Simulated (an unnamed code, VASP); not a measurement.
## Ga4As3P (GaAs (14) / GaP (4) / GaAs (10) / GaP (4)) in two plane-wave programs

One calculation is typed for both programs; each brings its own data sets. How far apart do they land? The cell is taken from a series of runs on this material, whose earlier steps may have relaxed, scaled, displaced or heated it; both programs get it as it stands.

Calculated with the unnamed code; plane waves, with VASP 6.6.1 beside it; r2SCAN.

### 1. Set-up

The cell holds 32 atoms: 12 As, 16 Ga and 4 P. Cell: a = 4.066 Å, b = 4.066 Å, c = 43.905 Å, α = 90.0°, β = 90.0°, γ = 90.0°. It derives from  (GaP/GaAs). The structure's axis is c.

### 2. VASP: single point, r2SCAN

A single point takes one fixed geometry, so differences don't come from the geometry; what else differs is listed under the comparison.

Lines of VASP's logs that name or quote its potential files are left out.

Input file INCAR:

```
SYSTEM = Ga4As3P
PREC = Accurate
ENCUT = 440
EDIFF = 1E-06
NELM = 120
ISMEAR = -1
SIGMA = 0.02585
LREAL = Auto
ALGO = Normal
METAGGA = R2SCAN
LASPH = .TRUE.
NBANDS = 167
LORBIT = 11
LWAVE = .FALSE.
LCHARG = .FALSE.
ISIF = 2
GGA_COMPAT = .FALSE.
EFERMI = MIDGAP
LMIXTAU = .TRUE.
```

Input file POSCAR:

```
Ga4As3P
1.0
    4.0660000000      0.0000000000      0.0000000000
    0.0000000000      4.0660000000      0.0000000000
    0.0000000000      0.0000000000     43.9047917864
As Ga P
12 16 4
Direct
    0.5000000000      0.0000000000      0.0000000000
    0.0000000000      0.5000000000      0.0636527859
    0.5000000000      0.0000000000      0.1273055718
    0.0000000000      0.5000000000      0.1909583577
    0.5000000000      0.0000000000      0.2546111435
    0.0000000000      0.5000000000      0.3182639294
    0.5000000000      0.0000000000      0.3819167153
    0.0000000000      0.5000000000      0.5636527859
    0.5000000000      0.0000000000      0.6273055718
    0.0000000000      0.5000000000      0.6909583577
    0.5000000000      0.0000000000      0.7546111435
    0.0000000000      0.5000000000      0.8182639294
    0.5000000000      0.5000000000      0.0318263929
    0.0000000000      0.0000000000      0.0954791788
    0.5000000000      0.5000000000      0.1591319647
    0.0000000000      0.0000000000      0.2227847506
    0.5000000000      0.5000000000      0.2864375365
    0.0000000000      0.0000000000      0.3500903224
    0.5000000000      0.5000000000      0.4137431083
    0.0000000000      0.0000000000      0.4739375365
    0.5000000000      0.5000000000      0.5329791788
    0.0000000000      0.0000000000      0.5954791788
    0.5000000000      0.5000000000      0.6591319647
    0.0000000000      0.0000000000      0.7227847506
    0.5000000000      0.5000000000      0.7864375365
    0.0000000000      0.0000000000      0.8500903224
    0.5000000000      0.5000000000      0.9102847506
    0.0000000000      0.0000000000      0.9693263929
    0.0000000000      0.5000000000      0.4444167153
    0.5000000000      0.0000000000      0.5034583577
    0.5000000000      0.0000000000      0.8807639294
    0.0000000000      0.5000000000      0.9398055718
```

Input file KPOINTS:

```
Automatic mesh
0
Gamma
6 6 1
0 0 0
```

PAW data sets: As, Ga_d and P (PBE family, release 64).

Started as:

```sh
$ export OMP_NUM_THREADS=3
$ mpirun -np 1 vasp_std
```

Numbers of over 12 decimals in the logs are rounded to 6 here.

The program printed:

```text
[banner, memory and clock lines left out]
running    1 mpi-ranks, on    1 nodes
[...]
Offloading initialized ...    1 GPUs detected
[...]
|                                                                             |
|               ----> ADVICE to this user running VASP <----                  |
|                                                                             |
|     You enforced a specific xc type in the INCAR file but a different       |
|     [... a line on the potential file left out ...]
|     I HOPE YOU KNOW WHAT YOU ARE DOING!                                     |
|                                                                             |

 LDA part: xc-table for (None), standard interpolation
 POSCAR, INCAR and KPOINTS ok, starting setup
[...]
entering main loop
       N       E                     dE             d eps       ncg     rms          rms(c)
DAV:   1     0.313638598513E+04    0.31364E+04   -0.10977E+05  5392   0.230E+03
DAV:   2     0.368566218430E+03   -0.27678E+04   -0.26947E+04  5496   0.664E+02
DAV:   3    -0.362151482979E+03   -0.73072E+03   -0.68418E+03  6512   0.224E+02
DAV:   4    -0.438701175877E+03   -0.76550E+02   -0.74992E+02  6344   0.689E+01
[...]
DAV:  23    -0.409913971353E+03   -0.65581E-05   -0.50907E-05  6400   0.107E-01    0.446E-02
DAV:  24    -0.409913971241E+03    0.11159E-06   -0.22087E-05  5968   0.919E-02    0.311E-02
DAV:  25    -0.409913971409E+03   -0.16831E-06   -0.78329E-06  5088   0.240E-02
   1 F= -.40991397E+03 E0= -.40991397E+03  d E =-.217587E-08
```

From OUTCAR (step 2):

```text
  Total      -12.0800465    -12.2903541      0.6820748      0.0000000      0.0000000      0.0000000
  in kB      -26.6644432    -27.1286579      1.5055525      0.0000000      0.0000000      0.0000000
  external PRESSURE =     -17.4291828 kB  Pullay stress =       0.0000000 kB

 POSITION                                       TOTAL-FORCE (eV/Angst)
 -----------------------------------------------------------------------------------
      2.03300      0.00000      0.00000         0.000000      0.000000      0.311998
      0.00000      2.03300      2.79466         0.000000      0.000000     -0.000842
      2.03300      0.00000      5.58932         0.000000      0.000000     -0.005697
      0.00000      2.03300      8.38399         0.000000      0.000000     -0.005775
      2.03300      0.00000     11.17865         0.000000      0.000000      0.000256
      0.00000      2.03300     13.97331         0.000000      0.000000     -0.000231
      2.03300      0.00000     16.76797         0.000000      0.000000      0.026027
      0.00000      2.03300     24.74706         0.000000      0.000000      0.311200
      2.03300      0.00000     27.54172         0.000000      0.000000     -0.005026
      0.00000      2.03300     30.33638         0.000000      0.000000     -0.006131
      2.03300      0.00000     33.13105         0.000000      0.000000      0.000067
      0.00000      2.03300     35.92571         0.000000      0.000000      0.024071
      2.03300      2.03300      1.39733         0.000000      0.000000      0.029987
      0.00000      0.00000      4.19199         0.000000      0.000000      0.011072
[...]
-----------------------------------------------------------------------------------
    total drift:                                0.000000      0.000000     -0.009068

  FREE ENERGIE OF THE ION-ELECTRON SYSTEM (eV)
  ---------------------------------------------------
  free  energy   TOTEN  =      -409.9139714094 eV

  energy  without entropy=     -409.9139714072  energy(sigma->0) =     -409.91397141

[... 3 further parts left out ...]
[key lines of the parts left out:]
E-fermi :   4.1669
```

The run ends at a pressure of -1.74 GPa, with forces up to 0.31 eV/Å.

### 3. The unnamed code: single point, r2SCAN

The unnamed code runs on its default PAW (the set named soft_2) files.

The same cell, functional, mesh and smearing now go to the unnamed code, which takes its cutoff from its data sets.

Input file input.yaml:

```yaml
crystal:
  lattice:
    - [4.066, 0.0, 0.0]
    - [0.0, 4.066, 0.0]
    - [0.0, 0.0, 43.9047917864]
  atoms:
    - { symbol: As, position: [0.5, 0.0, 0.0] }
    - { symbol: Ga, position: [0.5, 0.5, 0.0318263929] }
    - { symbol: As, position: [0.0, 0.5, 0.0636527859] }
    - { symbol: Ga, position: [0.0, 0.0, 0.0954791788] }
    - { symbol: As, position: [0.5, 0.0, 0.1273055718] }
    - { symbol: Ga, position: [0.5, 0.5, 0.1591319647] }
    - { symbol: As, position: [0.0, 0.5, 0.1909583577] }
    - { symbol: Ga, position: [0.0, 0.0, 0.2227847506] }
    - { symbol: As, position: [0.5, 0.0, 0.2546111435] }
    - { symbol: Ga, position: [0.5, 0.5, 0.2864375365] }
    - { symbol: As, position: [0.0, 0.5, 0.3182639294] }
    - { symbol: Ga, position: [0.0, 0.0, 0.3500903224] }
    - { symbol: As, position: [0.5, 0.0, 0.3819167153] }
    - { symbol: Ga, position: [0.5, 0.5, 0.4137431083] }
    - { symbol: P, position: [0.0, 0.5, 0.4444167153] }
    - { symbol: Ga, position: [0.0, 0.0, 0.4739375365] }
    - { symbol: P, position: [0.5, 0.0, 0.5034583577] }
    - { symbol: Ga, position: [0.5, 0.5, 0.5329791788] }
    - { symbol: As, position: [0.0, 0.5, 0.5636527859] }
    - { symbol: Ga, position: [0.0, 0.0, 0.5954791788] }
    - { symbol: As, position: [0.5, 0.0, 0.6273055718] }
    - { symbol: Ga, position: [0.5, 0.5, 0.6591319647] }
    - { symbol: As, position: [0.0, 0.5, 0.6909583577] }
    - { symbol: Ga, position: [0.0, 0.0, 0.7227847506] }
    - { symbol: As, position: [0.5, 0.0, 0.7546111435] }
    - { symbol: Ga, position: [0.5, 0.5, 0.7864375365] }
    - { symbol: As, position: [0.0, 0.5, 0.8182639294] }
    - { symbol: Ga, position: [0.0, 0.0, 0.8500903224] }
    - { symbol: P, position: [0.5, 0.0, 0.8807639294] }
    - { symbol: Ga, position: [0.5, 0.5, 0.9102847506] }
    - { symbol: P, position: [0.0, 0.5, 0.9398055718] }
    - { symbol: Ga, position: [0.0, 0.0, 0.9693263929] }
kpoints:
  mp_grid: { grid: [6, 6, 1] }
scf:
  occupations: { method: fermi_dirac, width: 0.02585 }
  max_iter: 120
hamiltonian:
  xc: r2scan
output:
  transmission:
    leads: [[6, 8]]
    kpoints: [[0.0, 0.0]]
    e_range: [-3.36, 1.84]
    de: 0.07
```

Started as:

```sh
$ dft run input.yaml --threads 4 --pin off --max-ram 8192MiB --backend cpu --events-out ev --progress --plain --runs-dir out
```

The program printed:

```text
Engine: dft, aarch64-unknown-linux-gnu
Pseudopotentials: kind: paw
Pseudopotential: As, paw, valence charge 15, recommended cutoff 500 eV (meta_gga), As.paw
Pseudopotential: Ga, paw, valence charge 13, recommended cutoff 500 eV (meta_gga), Ga.paw
Pseudopotential: P, paw, valence charge 5, recommended cutoff 500 eV (meta_gga), P.paw
Functional definition: r2SCAN
  parameter k0 = 0.174
  parameter k1 = 0.065
  parameter a1 = 4.9479
  exchange = r2scan_x(k0 = k0, k1 = k1, a1 = a1)
  correlation = r2scan_c
Crystal: 32 atoms, lattice volume = 725.850 Å³
Basis set: ecut = 500 eV, 18633 PW (Γ), exchange–correlation on 120×120×1296 points (64 copies of the dense FFT grid, shifted against one another)
Bands: 245, of which v1, the nominal top of the filled ones, is band 204 counted from 1 (203 counted from 0)
Symmetry: 4 space group operations
Space group: Pmm2 (ITA 25), of the structure as read, at distance tolerance 9.0e-5 Å
k-points: 16 of 36
Non-local potential: As, projectors of the file, l = 0: 2, l = 1: 2, l = 2: 3, l = 3: 1
Non-local potential: Ga, projectors of the file, l = 0: 2, l = 1: 2, l = 2: 3, l = 3: 1
Non-local potential: P, projectors of the file, l = 0: 2, l = 1: 2, l = 2: 2
PAW form: soft (Blöchl's): semilocal exchange-correlation on the pseudo side does not see the compensation charge
PAW frozen core: As, regenerated for the run's functional (the file was generated under x = pbe(κ = 0.804, μ = 0.219515), c = pbe(β = 0.066725))
PAW frozen core: Ga, regenerated for the run's functional (the file was generated under x = pbe(κ = 0.804, μ = 0.219515), c = pbe(β = 0.066725))
PAW frozen core: P, regenerated for the run's functional (the file was generated under x = pbe(κ = 0.804, μ = 0.219515), c = pbe(β = 0.066725))
PAW one-centre angular grid: As, 590 points (default); XC on 160 Gauss nodes
PAW one-centre angular grid: Ga, 590 points (default); XC on 160 Gauss nodes
PAW one-centre angular grid: P, 302 points (default); XC on 160 Gauss nodes
Initial density: superposition of atomic densities (neutral atoms: chi_scale 0, normalization atom), corrected by the library's trained network
Initial wavefunctions: pseudopotential atomic-orbital guess
Functional: x = r2scan, c = r2scan; τ floored in thin density (d = 2e-4 eV/Å³)
SCF iter   1: F=—  HF=-122070.307833 eV  |F-HF|=—  |Δ(HF+E_count)|=         —  Δρ=8.20e-3  dr2=2.64e-1  dr2_τ=7.10e-2  ethr=1.77e-3  ⟨swp⟩=6.3  Hψ=14352  notcnv=0  defer=78
preconditioner: auto → Resta (q_TF=auto, 2.479 Å⁻¹)  ε∞=3.4  [insulator: Δε(μ)=0.826 eV  Ē_g=14.997 eV  σ=0.026 eV  W_gap=1.00  n_scr=210 (ndim 8)  ℏωp=23.4 eV  f_vac=0.072  D(μ)=0.00/eV (n_scr^D=0)  ε∞_Penn≈3.4]
SCF iter   2: F=—  HF=-122070.420408 eV  |F-HF|=—  |Δ(HF+E_count)|=   1.13e-1  Δρ=2.06e-3  dr2=3.11e-2  dr2_τ=9.95e-4  ethr=6.46e-5  ⟨swp⟩=3.0  Hψ=8065  notcnv=0  defer=511
SCF iter   3: F=—  HF=-122070.415194 eV  |F-HF|=—  |Δ(HF+E_count)|=   5.21e-3  Δρ=1.83e-3  dr2=1.14e-2  dr2_τ=7.84e-5  ethr=7.61e-6  ⟨swp⟩=2.2  Hψ=5866  notcnv=0  defer=511
SCF iter   4: F=—  HF=-122070.417433 eV  |F-HF|=—  |Δ(HF+E_count)|=   2.24e-3  Δρ=3.89e-4  dr2=5.25e-3  dr2_τ=1.50e-5  ethr=2.79e-6  ⟨swp⟩=2.4  Hψ=4335  notcnv=0  defer=511
SCF iter   5: F=—  HF=-122070.416898 eV  |F-HF|=—  |Δ(HF+E_count)|=   5.36e-4  Δρ=1.16e-4  dr2=2.54e-4  dr2_τ=2.84e-6  ethr=1.29e-6  ⟨swp⟩=2.4  Hψ=4223  notcnv=0  defer=511
SCF iter   6: F=—  HF=-122070.416934 eV  |F-HF|=—  |Δ(HF+E_count)|=   3.68e-5  Δρ=6.21e-5  dr2=5.76e-5  dr2_τ=5.89e-7  ethr=6.22e-8  ⟨swp⟩=3.6  Hψ=7154  notcnv=0  defer=511
SCF iter   7: F=—  HF=-122070.417156 eV  |F-HF|=—  |Δ(HF+E_count)|=   2.22e-4  Δρ=2.68e-5  dr2=2.49e-5  dr2_τ=1.65e-7  ethr=1.41e-8  ⟨swp⟩=2.0  Hψ=4682  notcnv=0  defer=511
SCF iter   8: F=—  HF=-122070.417158 eV  |F-HF|=—  |Δ(HF+E_count)|=   1.40e-6  Δρ=9.86e-6  dr2=1.92e-6  dr2_τ=1.70e-8  ethr=6.11e-9  ⟨swp⟩=2.0  Hψ=3977  notcnv=0  defer=511
SCF iter   9: F=—  HF=-122070.417158 eV  |F-HF|=—  |Δ(HF+E_count)|=   1.37e-7  Δρ=4.51e-6  dr2=1.81e-7  dr2_τ=4.48e-9  ethr=4.71e-10  ⟨swp⟩=2.2  Hψ=5732  notcnv=0  defer=511
SCF iter  10: F=-122070.417158 eV  HF=-122070.417158 eV  |F-HF|=5.98e-8  |Δ(HF+E_count)|=   1.08e-7  Δρ=1.36e-6  dr2=8.10e-8  dr2_τ=2.52e-10  ethr=2.45e-11  ⟨swp⟩=10.2  Hψ=16559  notcnv=0
SCF 1 converged in 10 iterations: F = -122070.417158 eV  dr2 = 8.10e-8
  greatest PAW one-centre occupation: 0.999 electrons in one spin orbital (limit 2), on the As atom at site 18 (counted from 0), in its partial waves of l = 2
transmission: 12 of 60 steps passed
transmission: 20 of 60 steps passed
[...]
transmission: 60 of 60 steps passed
SCF converged after 10 iterations
Free energy (F): -122070.417158 eV
Harris-Foulkes:  -122070.417158 eV  (|F-HF|=5.98e-8)
[...]
k-point 1: bands = [... 200 lower, 6.9863, 7.0011, 7.0129, 7.1032, 9.0695, 9.0800, 9.3104, 9.3310, ... 37 higher]
  k-point 2: bands = [... 200 lower, 6.5133, 6.5386, 6.6443, 6.6837, 8.9193, 8.9235, 9.1407, 9.1539, ... 37 higher]
  k-point 15: bands = [... 200 lower, 4.7252, 4.7254, 4.7565, 4.7566, 9.2581, 9.2587, 9.4554, 9.4562, ... 37 higher]
--- Transmission ---
  basis      : 177 plane waves across, 60 finite elements along
  points     : 1, as listed
  energies   : 75 from -3.360000 to 1.820000 eV about the Fermi level, 0.070000 eV apart; the leads are filled to 0.000000 eV, and channels, transmission and decay are at 0.000000 eV
  crystal 0  : Ga1As1, at the sites [6, 8], period 2.7947 Å, over 19.56 Å; its Hamiltonian steps by up to 1.0 meV
    offset         : up to 0.0000 Å between an atom of the period and one for which it stands
    channels       : 0.000000e0 a spin
    conductance    : none, the energies end too early or step too widely for 300 K: set another output.transmission.e_range or a lower de, or, where they end at an eighth of basis.ecutwfc, a higher one
    slowest decay  : 0.0431 /Å at (0.0000, 0.0000)
  junction   : crystal 0 to crystal 0, 9.08 to 50.19 Å
    transmission   : 0.000000e0 a spin
    conductance    : none, the energies end too early or step too widely for 300 K: set another output.transmission.e_range or a lower de, or, where they end at an eighth of basis.ecutwfc, a higher one
```

Elapsed: 3.4 min, on 4 threads of Arm Neoverse V2, shared host; peak memory 6 GiB.

### 4. Side by side

Known differences besides the potentials themselves: VASP keeps PBE cores, the unnamed code makes them for the functional; the data sets hold 408 valence electrons in the unnamed code (on its default PAW (the set named soft_2) files) and 288 in VASP; the cutoff is 500 eV in the unnamed code and 440 eV in VASP (PREC = Accurate, projectors in real space). Total energies have different zeros and are not compared.

Compared:

```
              quantity  unnamed  VASP  difference
gap on the k mesh (eV)   0.898  0.878      +0.020
```

A gap on the mesh is an upper bound, since the band edges may lie between its points. VASP's last cycles still show a density residual of 3e-03, so its state may not be settled.

### 5. Results

```json
{"difference in gap on the k mesh (single point, r2SCAN)": "0.020 eV"}
```

What this shows: The difference in gap on the k mesh is 0.020 eV (single point, r2SCAN), within the 0.08 eV picked in this series as the mark of a large difference. The data sets hold unlike numbers of valence electrons (408 in the unnamed code and 288 in VASP), so part of the differences may come from the potentials. Such differences can come from data sets, numerical settings and the points named under the comparisons, not from the functional's error against experiment.

[Lines on the potential files, build, host, timing and source positions are cut from VASP's logs without a mark.]

[Logs are printed without paths, hosts, clocks, repeated set-up lines and the standing remarks that a program may print on its own settings, such as how far it seeks lower states.]

[Hosts, paths, dates, database ids (printed as entryN), source tags and the programs' standing remarks are cut or masked in the printed files.]

[VASP runs that did not converge can be left out without a line of their own.]
